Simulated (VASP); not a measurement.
Input:

```xyz
2
Lattice="0.0000 2.2734 2.2734 2.2734 0.0000 2.2734 2.2734 2.2734 0.0000" Properties=species:S:1:pos:R:3 pbc="T T T"
Ta     0.0000     0.0000     0.0000
C      2.2734     2.2734     2.2734
```

Calculation: PBE GGA with D4 dispersion, VASP's PBE PAW potentials (set 64) (plane waves; VASP 6.6.1). Settings: 520 eV cut-off, 14×14×14 Γ-centred mesh, first-order Methfessel-Paxton smearing of 0.10 eV, potentials Ta_pv C.

Question: Give the stress tensor in GPa (positive for a compressed cell).

Answer: 
```
-17.15    0.00    0.00
  0.00  -17.15    0.00
  0.00    0.00  -17.15
```
The pressure is its mean diagonal, -17.15 GPa.

The compound is TaC in the rock salt structure. This cell is one point of a volume scan, at 1.06 of the reference volume. The electron count is odd and the run is not spin-polarised, which forces a metal.
